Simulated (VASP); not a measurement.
# TiCoSn (P1) in VASP: single point with PBE

Aim: the single point of TiCoSn with PBE.

All numbers are computed with VASP 6.6.1; they aren't measurements. Logs are shortened: lines on timing, memory, paths and dates and some standing lists are left out, and cuts for length are marked.

### Step 1. The cell of the first run

The typed cell holds 3 atoms: a = 4.369 Å, b = 4.295 Å, c = 4.296 Å, α = 58.07°, β = 58.87°, γ = 58.59°.

### Step 2. Single point, PBE

INCAR

```
SYSTEM = TiCoSn
PREC = Accurate
ENCUT = 600
EDIFF = 1E-6
ISMEAR = -1
SIGMA = 0.1
LREAL = .FALSE.
LASPH = .TRUE.
NELM = 120
ALGO = Normal
ISIF = 2
LWAVE = .FALSE.
LCHARG = .FALSE.
GGA = PE
NBANDS = 24
GGA_COMPAT = .FALSE.
```

KPOINTS

```
Automatic mesh
0
Gamma
  5 5 5
  0.5 0.5 0
```

POSCAR

```
TiCoSn
1.0
    0.0325820000      3.0829020000      3.0955160000
    3.0351070000      0.0901880000      3.0379100000
    3.0422040000      3.0323930000      0.0830910000
Ti Co Sn
1 1 1
Direct
    0.2811990000      0.2387310000      0.3024430000
    0.0188330000      0.0219950000      0.9300620000
    0.5271080000      0.5047930000      0.4974920000
```

Potentials or basis: VASP PAW PBE potentials, release 64 (Ti_sv, Co, Sn_d).

On the command line:

```
> cat potpaw_PBE.64/Ti_sv/POTCAR potpaw_PBE.64/Co/POTCAR potpaw_PBE.64/Sn_d/POTCAR > POTCAR
> mpirun -np 1 vasp_std > vasp.out
```

OUTCAR:

```text
SYSTEM = TiCoSn
   PREC = Accurate
   ENCUT = 600
   EDIFF = 1E-6
   ISMEAR = -1
   LREAL = .FALSE.
   LASPH = .TRUE.
   NELM = 120
   ISIF = 2
   GGA = PE

 ion  position               nearest neighbor table
   1  0.281  0.239  0.302-   2 2.17   3 2.53   3 2.53   2 2.63   3 2.66   2 2.72   3 2.77
   2  0.019  0.022  0.930-   1 2.17   1 2.63   1 2.72   3 2.79   3 2.88   3 3.02   3 3.05   3 3.19
                             3 3.25
   3  0.527  0.505  0.497-   1 2.53   1 2.53   1 2.66   1 2.77   2 2.79   2 2.88   2 3.02   2 3.05
                             2 3.19   2 3.25

  LATTYP: Found a triclinic cell.
 ALAT       =     7.2949055097
 B/A-ratio  =     0.5716100411
 C/A-ratio  =     0.5989017758
 COS(alpha) =     0.0041678346
 COS(beta)  =     0.3092709730
 COS(gamma) =     0.8572768065

  Lattice vectors:

 A1 = (  -3.0280100000,   2.8520170000,  -5.9927290000)
 A2 = (   0.0070970000,   2.9422050000,  -2.9548190000)
 A3 = (  -0.0325820000,  -3.0829020000,  -3.0955160000)

Analysis of symmetry for initial positions (statically):
=====================================================================
 Subroutine PRICEL returns:
 Original cell was already a primitive cell.

 Routine SETGRP: Setting up the symmetry group for a
 triclinic supercell.

 Subroutine GETGRP returns: Found  1 space group operations
 (whereof  1 operations were pure point group operations)
 out of a pool of  2 trial point group operations.

The static configuration has the point symmetry C_1 .

Analysis of symmetry for dynamics (positions and initial velocities):
=====================================================================
 Subroutine PRICEL returns:
 Original cell was already a primitive cell.

 Routine SETGRP: Setting up the symmetry group for a
 triclinic supercell.

 Subroutine GETGRP returns: Found  1 space group operations
 (whereof  1 operations were pure point group operations)
 out of a pool of  2 trial point group operations.

The dynamic configuration has the point symmetry C_1 .

 Subroutine INISYM returns: Found  1 space group operations
 (whereof  1 operations are pure point group operations),
 and found     1 'primitive' translations

----------------------------------------------------------------------------------------

                                     Primitive cell

  volume of cell :      55.0553

  direct lattice vectors                    reciprocal lattice vectors
     0.032582000  3.082902000  3.095516000    -0.167189027  0.163285837  0.162187215
     3.035107000  0.090188000  3.037910000     0.165845223 -0.171000479  0.168558053
     3.042204000  3.032393000  0.083091000     0.165041318  0.168852770 -0.169901858

  length of vectors
     4.368931864  4.295218917  4.296197924     0.284462876  0.291817784  0.290889216

  position of ions in fractional coordinates (direct lattice)
     0.281199000  0.238731000  0.302443000
     0.018833000  0.021995000  0.930062000
     0.527108000  0.504793000  0.497492000

  ion indices of the primitive-cell ions
   primitive index   ion index
                 1           1
                 2           2
                 3           3

----------------------------------------------------------------------------------------

 KPOINTS: Automatic mesh

Automatic generation of k-mesh.
 Grid dimensions read from file:
 generate k-points for:    5    5    5

 Generating k-lattice:

  Cartesian coordinates                     Fractional coordinates (reciprocal lattice)
    -0.033437805  0.032657167  0.032437443     0.200000000 -0.000000000 -0.000000000
     0.033169045 -0.034200096  0.033711611     0.000000000  0.200000000  0.000000000
     0.033008264  0.033770554 -0.033980372     0.000000000  0.000000000  0.200000000

  Length of vectors
     0.056892575  0.058363557  0.058177843

  Shift w.r.t. Gamma in fractional coordinates (k-lattice)
     0.500000000  0.500000000  0.000000000

 Subroutine IBZKPT returns following result:
 ===========================================

 Found     63 irreducible k-points:

 Following reciprocal coordinates:
            Coordinates               Weight
  0.100000  0.100000  0.000000      2.000000
  0.300000  0.100000 -0.000000      2.000000
  0.500000  0.100000  0.000000      2.000000
 -0.300000  0.100000 -0.000000      2.000000
 -0.100000  0.100000 -0.000000      2.000000
  0.100000  0.300000  0.000000      2.000000
[... 16 lines left out ...]
 -0.100000  0.300000  0.200000      2.000000
  0.100000  0.500000  0.200000      2.000000
 [... further k-points ...]
   k-points           NKPTS =     63   k-points in BZ     NKDIM =     63   number of bands    NBANDS=     24
   number of dos      NEDOS =    301   number of ions     NIONS =      3
   total plane-waves  NPLWV =  46656
   dimension x,y,z NGX =    36 NGY =   36 NGZ =   36
   dimension x,y,z NGXF=    72 NGYF=   72 NGZF=   72
   ions per type =               1   1   1
   NGX,Y,Z   is equivalent  to a cutoff of  13.70, 13.93, 13.93 a.u.
   NGXF,Y,Z  is equivalent  to a cutoff of  27.40, 27.87, 27.86 a.u.
 SYSTEM =  TiCoSn
   PREC   = accura    normal or accurate (medium, high low for compatibility)
   ISTART =      0    job   : 0-new  1-cont  2-samecut
   ICHARG =      2    charge: 1-file 2-atom 10-const
   ISPIN  =      1    spin polarized calculation?
   LNONCOLLINEAR =      F non collinear calculations
   LSORBIT =      F    spin-orbit coupling
   LASPH  =      T    aspherical Exc in radial PAW
   ENCUT  =  600.0 eV  44.10 Ry    6.64 a.u.   8.73  8.58  8.58*2*pi/ulx,y,z
   NELM   =    120;   NELMIN=  2; NELMDL= -5     # of ELM steps
   EDIFF  = 0.1E-05   stopping-criterion for ELM
   LREAL  =      F    real-space projection
   EDIFFG = 0.1E-04   stopping-criterion for IOM
   NSW    =      0    number of steps for IOM
   IBRION =     -1    ionic relax: 0-MD 1-quasi-New 2-CG
   NFREE  =      0    steps in history (QN), initial steepest desc. (CG)
   ISIF   =      2    stress and relaxation
   ISYM   =      2    0-nonsym 1-usesym 2-fastsym
   POTIM  = 0.5000    time-step for ionic-motion
   TEBEG  =    0.0;   TEEND  =   0.0 temperature during run
   PSTRESS=    0.0 pullay stress
   NELECT =      35.0000    total number of electrons
   NUPDOWN=      -1.0000    fix difference up-down
   EMIN   =  10.00;   EMAX   =-10.00  energy-range for DOS
   EFERMI =   0.00;   METHOD = LEGACY
   ISMEAR =    -1;   SIGMA  =   0.10  broadening in eV -4-tet -1-fermi 0-gaus
   EFERMI_NEDOS =   21; number of points for ismear=-14 and -15
   IALGO  =     38    algorithm
   IMIX   =      4    mixing-type and parameters
     AMIX     =   0.40;   BMIX     =  1.00
     AMIX_MAG =   1.60;   BMIX_MAG =  1.00
  volume/ion in A,a.u.               =      18.35       123.84
  Fermi-wavevector in a.u.,A,eV,Ry     =   1.407660  2.660092 26.960037  1.981507
  Thomas-Fermi vector in A             =   2.529897
   LORBIT       =      0    0 simple, 1 ext, 2 COOP (PROOUT), +10 PAW based schemes
   GGA     = PE    functional components
   LHFCALC =     F    Hartree Fock is set to
   AEXX    =    0.0000 exact exchange contribution
   IVDW    =     0    specifies the selected vdW correction
   LEPSILON=     F    determine dielectric tensor
   LRPA    =     F    only Hartree local field effects (RPA)
 non-spin polarized calculation
  energy-cutoff  :      600.00
  volume of cell :       55.06
 maximum number of plane-waves:      1851
   NGX = 17   NGY = 17   NGZ = 17

 number of electron      35.0000001 magnetization

 Free energy of the ion-electron system (eV)
  ---------------------------------------------------
  ext. energy  EPLUGINS =         0.00000000
  ---------------------------------------------------
  free energy    TOTEN  =       -17.36767693 eV

  energy without entropy =      -17.27160556  energy(sigma->0) =      -17.31964124

 E-fermi :   8.1022     XC(G=0): -11.2084

 val. band max:        8.0966263056   @ k =  -0.1000  -0.3000   0.4000
 cond. band min:       8.1119028147   @ k =  -0.3000   0.3000   0.2000
 fundamental gap:      0.0152765091
 Fermi energy:         8.1021778061

 k-point     1 :       0.1000    0.1000    0.0000
  band No.  band energies     occupation
      1     -48.5069      2.00000
      2     -24.8928      2.00000
      3     -24.8518      2.00000
      4     -24.7864      2.00000
      5     -12.7707      2.00000
      6     -12.7603      2.00000
[... 16 lines left out ...]
     23      13.4761      0.00000
     24      14.2043      0.00000

 k-point     2 :       0.3000    0.1000   -0.0000
  band No.  band energies     occupation
      1     -48.5063      2.00000
      2     -24.8930      2.00000
      3     -24.8528      2.00000
      4     -24.7905      2.00000
      5     -12.7736      2.00000
      6     -12.7655      2.00000
[... 16 lines left out ...]
     23      12.4467      0.00000
     24      13.7288      0.00000

 k-point     3 :       0.5000    0.1000    0.0000
  band No.  band energies     occupation
      1     -48.5058      2.00000
      2     -24.8927      2.00000
      3     -24.8555      2.00000
      4     -24.7925      2.00000
      5     -12.7810      2.00000
      6     -12.7645      2.00000
[... 16 lines left out ...]
     23      11.7035      0.00000
     24      13.3270      0.00000
[... 514 lines left out ...]
 k-point    23 :      -0.1000    0.3000    0.2000
  band No.  band energies     occupation
      1     -48.5060      2.00000
      2     -24.8948      2.00000
      3     -24.8545      2.00000
      4     -24.7900      2.00000
      5     -12.7866      2.00000
      6     -12.7634      2.00000
[... 16 lines left out ...]
     23      11.6522      0.00000
     24      13.4116      0.00000

 k-point    24 :       0.1000    0.5000    0.2000
  band No.  band energies     occupation
      1     -48.5059      2.00000
      2     -24.8958      2.00000
      3     -24.8565      2.00000
      4     -24.7877      2.00000
      5     -12.7924      2.00000
      6     -12.7657      2.00000
[... 16 lines left out ...]
     23      11.4483      0.00000
     24      13.5080      0.00000

 [... further k-points ...]

------------------------ aborting loop because EDIFF is reached ----------------------------------------

  FORCE on cell =-STRESS in cart. coord.  units (eV):
  Direction    XX          YY          ZZ          XY          YZ          ZX
  --------------------------------------------------------------------------------------
  -------------------------------------------------------------------------------------
  Total        3.1394869      2.7391498      3.3655463     -0.0830479      0.1864326      2.0645961
  in kB       91.3629393     79.7126362     97.9415489     -2.4167974      5.4254179     60.0822923
  external PRESSURE =      89.6723748 kB  Pullay stress =       0.0000000 kB

 VOLUME and BASIS-vectors are now :
 -----------------------------------------------------------------------------
  energy-cutoff  :      600.00
  volume of cell :       55.06
      direct lattice vectors                 reciprocal lattice vectors
     0.032582000  3.082902000  3.095516000    -0.167189027  0.163285837  0.162187215
     3.035107000  0.090188000  3.037910000     0.165845223 -0.171000479  0.168558053
     3.042204000  3.032393000  0.083091000     0.165041318  0.168852770 -0.169901858

 POSITION                                       TOTAL-FORCE (eV/Angst)
 -----------------------------------------------------------------------------------
      1.65383      1.80557      1.62083        -0.816227     -2.314430      0.865809
      2.89681      2.88036      0.20240         0.849782      1.201600     -0.664935
      3.06275      3.17914      3.20652        -0.033555      1.112830     -0.200874
 -----------------------------------------------------------------------------------
    total drift:                                0.000041     -0.000205      0.000224

  FREE ENERGIE OF THE ION-ELECTRON SYSTEM (eV)
  ---------------------------------------------------
  free  energy   TOTEN  =       -17.3676769282 eV

  energy  without entropy=      -17.2716055617  energy(sigma->0) =      -17.31964124
```

Run time: 86 s. Hardware: 1 thread of Intel Xeon (Emerald Rapids), shared host; peak memory 0.28 GiB.

What came out:

- Free energy: -17.3677 eV
- Pressure: 9.0 GPa
- Largest force: 2.602 eV/Å
- Band gap on the k mesh: zero (an odd number of electrons rules out a gap without spin polarisation)

Forces on the atoms (eV/Å):
```
Ti  -0.816 -2.314  0.866
Co   0.850  1.202 -0.665
Sn  -0.034  1.113 -0.201
```

Caveat: the k points lie up to 0.37 Å⁻¹ apart, too coarse for converged energies and pressures of a metal; spin-orbit coupling is left out, which moves the levels of the heavy elements; the run has no spin polarisation; forces of over 1 eV/Å act on the atoms, so gaps and moduli don't describe the material at rest.
